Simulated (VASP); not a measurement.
```xyz
3
Lattice="3.5753 0.0000 0.0000 -1.7876 3.0963 0.0000 0.0000 0.0000 6.3818" Properties=species:S:1:pos:R:3 pbc="T T T"
Pt     0.0000     0.0000     0.0000
S      1.7876     1.0321     4.9756
S      0.0000     2.0642     1.4062
```

Computed with PBE GGA, VASP's PBE PAW potentials (set 64) (plane waves; VASP 6.6.1). Settings: PREC = Normal, EDIFF = 1E-5, 400 eV cut-off, 9×9×4 Γ-centred mesh, Gaussian smearing of 0.050 eV, potentials Pt S.

Without a dispersion term in the relaxation, distances and binding between the weakly bound layers, chains or molecules are unreliable, and so is what depends on them.

Task: The ions are relaxed. What does this cell relax into?

Result: 
```xyz
3
Lattice="3.5753 0.0000 0.0000 -1.7876 3.0963 0.0000 0.0000 0.0000 6.3818" Properties=species:S:1:pos:R:3 pbc="T T T"
Pt     3.5753     0.0000     6.3818
S      1.7876     1.0321     5.1566
S      0.0000     2.0642     1.2252
```
Space group P-3m1 (164), at a tolerance of 0.03 Å.

Task: How much energy does the relaxation gain?

Result: The energy (σ→0) changes by -121.9 meV/atom, in 4 ionic steps.

```csv
step,E(σ→0) (eV),max force (eV/Å),pressure (GPa),volume (Å³)
1,-15.0992,1.911,-9.21,70.65
2,-15.3717,1.008,-4.98,70.65
3,-15.4644,0.061,-0.41,70.65
4,-15.4648,0.007,-0.07,70.65
```

The start takes its fractional coordinates from a computed database's PtS2 entry (P-3m1), but in a larger cell: a is 3.575 Å instead of 3.549 Å, and c 6.382 Å instead of 5.597 Å. This stretches the Pt–S bonds, so the energy gain mostly reflects their recovery, not a flaw of the database's structure. How the phase stands against others isn't given here. This run relaxes the ions in a fixed cell. Symmetry was kept, so distortions that lower it aren't found.
